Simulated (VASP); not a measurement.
# MgCu2O in VASP: relaxation of the atoms with LDA

Aim: the relaxation of the atoms of MgCu2O with LDA.

Program: VASP 6.6.1. These are calculated values, not measurements. Logs are shortened: lines on timing, memory, paths and dates and some standing lists are left out, and cuts for length are marked.

## 1. The slab as given

The cell holds a slab with vacuum, 20 atoms: a = 2.941 Å, b = 2.941 Å, c = 38.518 Å, α = 90.00°, β = 90.00°, γ = 90.00°.

The cell was built by a generator and needn't be a form met in nature.

## 2. Relaxation of the atoms, LDA

Input file INCAR:

```
SYSTEM = MgCu2O
ALGO = Normal
EDIFF = 1E-7
EDIFFG = -0.02
ENCUT = 520
IBRION = 2
ISIF = 2
ISMEAR = 1
KPAR = 8
LASPH = .True.
LCHARG = .False.
LREAL = .False.
LWAVE = .False.
NELM = 80
NSW = 60
PREC = Accurate
SIGMA = 0.2
```

Input file KPOINTS:

```
k-points
0
Gamma
  14 14 1
  0 0 0
```

Input file POSCAR:

```
MgCu2O
1.0
    2.9410057550      0.0000000000      0.0000000000
    0.0000000000      2.9410057550      0.0000000000
    0.0000000000      0.0000000000     38.5180000000
Mg O Cu
5 5 10
Direct
    0.0000000000      0.0000000000      0.3920245080
    0.5000000000      0.5000000000      0.4460149829
    0.0000000000      0.0000000000      0.5000054579
    0.5000000000      0.5000000000      0.5539959328
    0.0000000000      0.0000000000      0.6079864077
    0.5000000000      0.5000000000      0.3920245080
    1.0000000000      1.0000000000      0.4460149829
    0.5000000000      0.5000000000      0.5000054579
    1.0000000000      1.0000000000      0.5539959328
    0.5000000000      0.5000000000      0.6079864077
    0.0000000000      0.0000000000      0.6651025612
    0.5000000000      0.5000000000      0.7001511099
    0.0000000000      0.0000000000      0.7351996586
    0.5000000000      0.5000000000      0.7702482074
    0.0000000000      0.0000000000      0.8052967561
    0.0000000000      0.0000000000      0.3349083545
    0.5000000000      0.5000000000      0.2998598058
    0.0000000000      0.0000000000      0.2648112571
    0.5000000000      0.5000000000      0.2297627083
    0.0000000000      0.0000000000      0.1947141596
```

Potentials or basis: VASP PAW LDA potentials, release 64 (Mg, O, Cu).

Started as:

```bash
$ cat potpaw_LDA.64/Mg/POTCAR potpaw_LDA.64/O/POTCAR potpaw_LDA.64/Cu/POTCAR > POTCAR
$ mpirun -np 8 vasp_std > vasp.out
```

OUTCAR:

```text
SYSTEM = MgCu2O
   EDIFF = 1E-7
   EDIFFG = -0.02
   ENCUT = 520
   IBRION = 2
   ISIF = 2
   ISMEAR = 1
   LASPH = .True.
   LREAL = .False.
   NELM = 80
   NSW = 60
   PREC = Accurate

 ion  position               nearest neighbor table
   1  0.000  0.000  0.392-   7 2.08   6 2.08   6 2.08   6 2.08   6 2.08  16 2.20   2 2.94   2 2.94
                             2 2.94   2 2.94
   2  0.500  0.500  0.446-   6 2.08   7 2.08   7 2.08   7 2.08   7 2.08   8 2.08   1 2.94   1 2.94
                             1 2.94   1 2.94   3 2.94   3 2.94   3 2.94   3 2.94
   3  0.000  0.000  0.500-   9 2.08   8 2.08   8 2.08   8 2.08   8 2.08   7 2.08   4 2.94   4 2.94
                             4 2.94   4 2.94   2 2.94   2 2.94   2 2.94   2 2.94
   4  0.500  0.500  0.554-   8 2.08  10 2.08   9 2.08   9 2.08   9 2.08   9 2.08   5 2.94   5 2.94
                             3 2.94   5 2.94   3 2.94   3 2.94   5 2.94   3 2.94
   5  0.000  0.000  0.608-   9 2.08  10 2.08  10 2.08  10 2.08  10 2.08  11 2.20   4 2.94   4 2.94
                             4 2.94   4 2.94
   6  0.500  0.500  0.392-   2 2.08   1 2.08   1 2.08   1 2.08   1 2.08
   7  0.000  0.000  0.446-   1 2.08   2 2.08   2 2.08   2 2.08   2 2.08   3 2.08
   8  0.500  0.500  0.500-   4 2.08   3 2.08   3 2.08   3 2.08   3 2.08   2 2.08
   9  0.000  0.000  0.554-   3 2.08   5 2.08   4 2.08   4 2.08   4 2.08   4 2.08
  10  0.500  0.500  0.608-   4 2.08   5 2.08   5 2.08   5 2.08   5 2.08
  11  0.000  0.000  0.665-   5 2.20  12 2.48  12 2.48  12 2.48  12 2.48  13 2.70
  12  0.500  0.500  0.700-  11 2.48  11 2.48  11 2.48  11 2.48  13 2.48  13 2.48  13 2.48  13 2.48
                            14 2.70
  13  0.000  0.000  0.735-  12 2.48  12 2.48  12 2.48  12 2.48  14 2.48  14 2.48  14 2.48  14 2.48
                            11 2.70  15 2.70
  14  0.500  0.500  0.770-  15 2.48  15 2.48  15 2.48  15 2.48  13 2.48  13 2.48  13 2.48  13 2.48
                            12 2.70
  15  0.000  0.000  0.805-  14 2.48  14 2.48  14 2.48  14 2.48  13 2.70
  16  0.000  0.000  0.335-   1 2.20  17 2.48  17 2.48  17 2.48  17 2.48  18 2.70
  17  0.500  0.500  0.300-  18 2.48  18 2.48  18 2.48  18 2.48  16 2.48  16 2.48  16 2.48  16 2.48
                            19 2.70
  18  0.000  0.000  0.265-  17 2.48  17 2.48  17 2.48  17 2.48  19 2.48  19 2.48  19 2.48  19 2.48
                            16 2.70  20 2.70
  19  0.500  0.500  0.230-  20 2.48  20 2.48  20 2.48  20 2.48  18 2.48  18 2.48  18 2.48  18 2.48
                            17 2.70
  20  0.000  0.000  0.195-  19 2.48  19 2.48  19 2.48  19 2.48  18 2.70

  LATTYP: Found a simple tetragonal cell.
 ALAT       =     2.9410057550
 C/A-ratio  =    13.0968801861

  Lattice vectors:

 A1 = (   2.9410057550,   0.0000000000,   0.0000000000)
 A2 = (   0.0000000000,   2.9410057550,   0.0000000000)
 A3 = (   0.0000000000,   0.0000000000,  38.5180000000)

Analysis of symmetry for initial positions (statically):
=====================================================================
 Subroutine PRICEL returns:
 Original cell was already a primitive cell.

 Routine SETGRP: Setting up the symmetry group for a
 simple tetragonal supercell.

 Subroutine GETGRP returns: Found 16 space group operations
 (whereof  8 operations were pure point group operations)
 out of a pool of 16 trial point group operations.

The static configuration has the point symmetry C_4v.
 The point group associated with its full space group is D_4h.

Analysis of symmetry for dynamics (positions and initial velocities):
=====================================================================
 Subroutine PRICEL returns:
 Original cell was already a primitive cell.

 Routine SETGRP: Setting up the symmetry group for a
 simple tetragonal supercell.

 Subroutine GETGRP returns: Found 16 space group operations
 (whereof  8 operations were pure point group operations)
 out of a pool of 16 trial point group operations.

The dynamic configuration has the point symmetry C_4v.
 The point group associated with its full space group is D_4h.

 Subroutine INISYM returns: Found 16 space group operations
 (whereof  8 operations are pure point group operations),
 and found     1 'primitive' translations

----------------------------------------------------------------------------------------

                                     Primitive cell

  volume of cell :     333.1620

  direct lattice vectors                    reciprocal lattice vectors
     2.941005755  0.000000000  0.000000000     0.340019736  0.000000000  0.000000000
     0.000000000  2.941005755  0.000000000     0.000000000  0.340019736  0.000000000
     0.000000000  0.000000000 38.518000000     0.000000000  0.000000000  0.025961888

  length of vectors
     2.941005755  2.941005755 38.518000000     0.340019736  0.340019736  0.025961888

  position of ions in fractional coordinates (direct lattice)
     0.000000000  0.000000000  0.392024508
     0.500000000  0.500000000  0.446014983
     0.000000000  0.000000000  0.500005458
     0.500000000  0.500000000  0.553995933
     0.000000000  0.000000000  0.607986408
     0.500000000  0.500000000  0.392024508
[... 12 lines left out ...]
     0.500000000  0.500000000  0.229762708
     0.000000000  0.000000000  0.194714160

  ion indices of the primitive-cell ions
   primitive index   ion index
                 1           1
                 2           2
                 3           3
                 4           4
                 5           5
                 6           6
[... 12 lines left out ...]
                19          19
                20          20

----------------------------------------------------------------------------------------

 KPOINTS: k-points

Automatic generation of k-mesh.
 Grid dimensions read from file:
 generate k-points for:   14   14    1

 Generating k-lattice:

  Cartesian coordinates                     Fractional coordinates (reciprocal lattice)
     0.024287124  0.000000000  0.000000000     0.071428571  0.000000000  0.000000000
     0.000000000  0.024287124  0.000000000     0.000000000  0.071428571  0.000000000
     0.000000000  0.000000000  0.025961888     0.000000000  0.000000000  1.000000000

  Length of vectors
     0.024287124  0.024287124  0.025961888

  Shift w.r.t. Gamma in fractional coordinates (k-lattice)
     0.000000000  0.000000000  0.000000000

 Subroutine IBZKPT returns following result:
 ===========================================

 Found     36 irreducible k-points:

 Following reciprocal coordinates:
            Coordinates               Weight
  0.000000  0.000000  0.000000      1.000000
  0.071429  0.000000  0.000000      4.000000
  0.142857  0.000000  0.000000      4.000000
  0.214286  0.000000  0.000000      4.000000
  0.285714  0.000000  0.000000      4.000000
  0.357143  0.000000  0.000000      4.000000
[... 16 lines left out ...]
  0.285714  0.214286  0.000000      8.000000
  0.357143  0.214286  0.000000      8.000000
 [... further k-points ...]
   k-points           NKPTS =     36   k-points in BZ     NKDIM =     36   number of bands    NBANDS=     90
   number of dos      NEDOS =    301   number of ions     NIONS =     20
   total plane-waves  NPLWV = 165888
   dimension x,y,z NGX =    24 NGY =   24 NGZ =  288
   dimension x,y,z NGXF=    48 NGYF=   48 NGZF=  576
   ions per type =               5   5  10
   NGX,Y,Z   is equivalent  to a cutoff of  13.57, 13.57, 12.43 a.u.
   NGXF,Y,Z  is equivalent  to a cutoff of  27.13, 27.13, 24.86 a.u.
 SYSTEM =  MgCu2O
   PREC   = accura    normal or accurate (medium, high low for compatibility)
   ISTART =      0    job   : 0-new  1-cont  2-samecut
   ICHARG =      2    charge: 1-file 2-atom 10-const
   ISPIN  =      1    spin polarized calculation?
   LNONCOLLINEAR =      F non collinear calculations
   LSORBIT =      F    spin-orbit coupling
   LASPH  =      T    aspherical Exc in radial PAW
   ENCUT  =  520.0 eV  38.22 Ry    6.18 a.u.   5.47  5.47 71.62*2*pi/ulx,y,z
   NELM   =     80;   NELMIN=  2; NELMDL= -5     # of ELM steps
   EDIFF  = 0.1E-06   stopping-criterion for ELM
   LREAL  =      F    real-space projection
   EDIFFG = -.2E-01   stopping-criterion for IOM
   NSW    =     60    number of steps for IOM
   IBRION =      2    ionic relax: 0-MD 1-quasi-New 2-CG
   NFREE  =      1    steps in history (QN), initial steepest desc. (CG)
   ISIF   =      2    stress and relaxation
   ISYM   =      2    0-nonsym 1-usesym 2-fastsym
   POTIM  = 0.5000    time-step for ionic-motion
   TEBEG  =    0.0;   TEEND  =   0.0 temperature during run
   PSTRESS=    0.0 pullay stress
   NELECT =     150.0000    total number of electrons
   NUPDOWN=      -1.0000    fix difference up-down
   EMIN   =  10.00;   EMAX   =-10.00  energy-range for DOS
   EFERMI =   0.00;   METHOD = LEGACY
   ISMEAR =     1;   SIGMA  =   0.20  broadening in eV -4-tet -1-fermi 0-gaus
   EFERMI_NEDOS =   21; number of points for ismear=-14 and -15
   IALGO  =     38    algorithm
   IMIX   =      4    mixing-type and parameters
     AMIX     =   0.40;   BMIX     =  1.00
     AMIX_MAG =   1.60;   BMIX_MAG =  1.00
  volume/ion in A,a.u.               =      16.66       112.41
  Fermi-wavevector in a.u.,A,eV,Ry     =   1.254739  2.371113 21.420606  1.574370
  Thomas-Fermi vector in A             =   2.388529
   LORBIT       =      0    0 simple, 1 ext, 2 COOP (PROOUT), +10 PAW based schemes
   GGA     = CA    functional components
   LHFCALC =     F    Hartree Fock is set to
   AEXX    =    0.0000 exact exchange contribution
   IVDW    =     0    specifies the selected vdW correction
   LEPSILON=     F    determine dielectric tensor
   LRPA    =     F    only Hartree local field effects (RPA)
 conjugate gradient relaxation of ions
 non-spin polarized calculation
 Methfessel and Paxton  Order N= 1 SIGMA  =   0.20
  energy-cutoff  :      520.00
  volume of cell :      333.16
 maximum number of plane-waves:      9071
 NGX is ok and might be reduce to    24
   NGX = 11   NGY = 11   NGZ =143

--------------------------------------- Ionic step        1  -------------------------------------------

 number of electron     150.0000018 magnetization

 Free energy of the ion-electron system (eV)
  ---------------------------------------------------
  ext. energy  EPLUGINS =         0.00000000
  ---------------------------------------------------
  free energy    TOTEN  =      -107.01287788 eV

  energy without entropy =     -107.00771800  energy(sigma->0) =     -107.01115792

------------------------ aborting loop because EDIFF is reached ----------------------------------------

  FORCE on cell =-STRESS in cart. coord.  units (eV):
  Direction    XX          YY          ZZ          XY          YZ          ZX
  --------------------------------------------------------------------------------------
  -------------------------------------------------------------------------------------
  Total      -15.1825288    -15.1825288      3.1309856      0.0000000     -0.0000000      0.0000000
  in kB      -73.0128360    -73.0128360     15.0569211      0.0000000     -0.0000000      0.0000000
  external PRESSURE =     -43.6562503 kB  Pullay stress =       0.0000000 kB
[... 143 lines left out ...]
  FREE ENERGIE OF THE ION-ELECTRON SYSTEM (eV)
  ---------------------------------------------------
  free  energy   TOTEN  =      -107.7784466975 eV

  energy  without entropy=     -107.7709161760  energy(sigma->0) =     -107.77593652

[... ionic steps 4 to 55 ...]

--------------------------------------- Ionic step       56  -------------------------------------------

 number of electron     150.0000015 magnetization

------------------------ aborting loop because EDIFF is reached ----------------------------------------
[... 103 lines left out ...]
--------------------------------------- Ionic step       58  -------------------------------------------

 number of electron     150.0000014 magnetization

 Free energy of the ion-electron system (eV)
  ---------------------------------------------------
  ext. energy  EPLUGINS =         0.00000000
  ---------------------------------------------------
  free energy    TOTEN  =      -108.31194060 eV

  energy without entropy =     -108.30659689  energy(sigma->0) =     -108.31015936

 E-fermi :   2.1612     XC(G=0):  -8.5642

 val. band max:        2.1434378248   @ k =   0.3571   0.3571   0.0000
 cond. band min:       2.1929456294   @ k =   0.4286   0.2143   0.0000
 fundamental gap:      0.0495078046
 Fermi energy:         2.1612388855

 k-point     1 :       0.0000    0.0000    0.0000
  band No.  band energies     occupation
      1     -16.3121      2.00000
      2     -15.8868      2.00000
      3     -15.3343      2.00000
      4     -14.8779      2.00000
      5     -14.6990      2.00000
      6      -6.9314      2.00000
[... 2149 lines left out ...]
     86       8.5988      0.00000
     87       9.0066      0.00000

 [... further k-points ...]

 [bands above 87 left out]

------------------------ aborting loop because EDIFF is reached ----------------------------------------

  FORCE on cell =-STRESS in cart. coord.  units (eV):
  Direction    XX          YY          ZZ          XY          YZ          ZX
  --------------------------------------------------------------------------------------
  -------------------------------------------------------------------------------------
  Total      -10.4153208    -10.4153208      0.0798085      0.0000000      0.0000000      0.0000000
  in kB      -50.0873154    -50.0873154      0.3837995      0.0000000      0.0000000      0.0000000
  external PRESSURE =     -33.2636104 kB  Pullay stress =       0.0000000 kB
[... 35 lines left out ...]
  FREE ENERGIE OF THE ION-ELECTRON SYSTEM (eV)
  ---------------------------------------------------
  free  energy   TOTEN  =      -108.3119406009 eV

  energy  without entropy=     -108.3065968867  energy(sigma->0) =     -108.31015936

 reached required accuracy - stopping structural energy minimisation
```

It took 2.2 h on 8 MPI ranks of Intel Xeon 6975P-C (Granite Rapids), shared host; peak memory 0.95 GiB.

What came out:

* Free energy: -108.3119 eV
* Energy gained by relaxing: 65.0 meV/atom
* Ionic steps: 58
* Largest force after relaxing: 0.019 eV/Å
* Band gap on the k mesh: none (metal or under the smearing width)

Forces in eV/Å, atoms in the order of the input:
```
Mg   0.000  0.000  0.016
Mg   0.000  0.000 -0.019
Mg   0.000  0.000  0.000
Mg   0.000  0.000  0.019
Mg   0.000  0.000 -0.016
O    0.000  0.000  0.008
O    0.000  0.000 -0.015
O    0.000  0.000  0.000
O    0.000  0.000  0.015
O    0.000  0.000 -0.008
Cu   0.000  0.000  0.009
Cu   0.000  0.000  0.009
Cu   0.000  0.000 -0.008
Cu   0.000  0.000  0.008
Cu   0.000  0.000  0.001
Cu   0.000  0.000 -0.009
Cu   0.000  0.000 -0.009
Cu   0.000  0.000  0.008
Cu   0.000  0.000 -0.008
Cu   0.000  0.000 -0.001
```

The path:
| step | energy change (eV) | largest force (eV/Å) | pressure (GPa) |
| --- | --- | --- | --- |
| 1 | 0.0000 | 2.8336 | -4.37 |
| 3 | -0.7656 | 1.1329 | -3.08 |
| 5 | -0.9916 | 0.8015 | -2.20 |
| 7 | -1.0945 | 0.3980 | -1.61 |
| 9 | -1.1390 | 0.1417 | -1.28 |
| 11 | -1.1491 | 0.1757 | -1.30 |
| 13 | -1.1632 | 0.1816 | -1.45 |
| 15 | -1.1866 | 0.5710 | -2.10 |
| 17 | -1.1954 | 0.5144 | -2.21 |
| 19 | -1.2241 | 0.2931 | -2.67 |
| 21 | -1.2491 | 0.3351 | -3.30 |
| 23 | -1.2692 | 0.2362 | -3.45 |
| 25 | -1.2813 | 0.1688 | -3.26 |
| 27 | -1.2876 | 0.1681 | -3.11 |
| 29 | -1.2925 | 0.0668 | -2.95 |
| 31 | -1.2939 | 0.0399 | -2.99 |
| 33 | -1.2943 | 0.0346 | -3.03 |
| 35 | -1.2948 | 0.0244 | -3.09 |
| 37 | -1.2950 | 0.0221 | -3.13 |
| 39 | -1.2953 | 0.0211 | -3.14 |
| 41 | -1.2955 | 0.0633 | -3.17 |
| 43 | -1.2958 | 0.0622 | -3.18 |
| 45 | -1.2964 | 0.0713 | -3.20 |
| 47 | -1.2976 | 0.0296 | -3.21 |
| 49 | -1.2978 | 0.0225 | -3.22 |
| 51 | -1.2979 | 0.0449 | -3.23 |
| 53 | -1.2982 | 0.0226 | -3.23 |
| 55 | -1.2986 | 0.0414 | -3.28 |
| 57 | -1.2988 | 0.0331 | -3.32 |
| 58 | -1.2991 | 0.0193 | -3.33 |

Final structure:
```
Mg O Cu
1.0
     2.94101    0.00000    0.00000
     0.00000    2.94101    0.00000
     0.00000    0.00000   38.51800
Mg O Cu
5 5 10
Cartesian
  0.0000 0.0000 15.1236
  1.4705 1.4705 17.1901
  0.0000 2.9410 19.2592
  1.4705 1.4705 21.3283
  0.0000 0.0000 23.3948
  1.4705 1.4705 15.1036
  0.0000 0.0000 17.1932
  1.4705 1.4705 19.2592
  0.0000 0.0000 21.3253
  1.4705 1.4705 23.4148
  0.0000 0.0000 26.3257
  1.4705 1.4705 27.5320
  0.0000 0.0000 28.8289
  1.4705 1.4705 30.1270
  0.0000 0.0000 31.3283
  0.0000 0.0000 12.1927
  1.4705 1.4705 10.9864
  0.0000 2.9410 9.6895
  1.4705 1.4705 8.3914
  0.0000 0.0000 7.1901
```

Caveat: the run has no spin polarisation; semilocal functionals often make such compounds metallic where correlation or magnetic order opens a gap, which also shifts bond lengths.
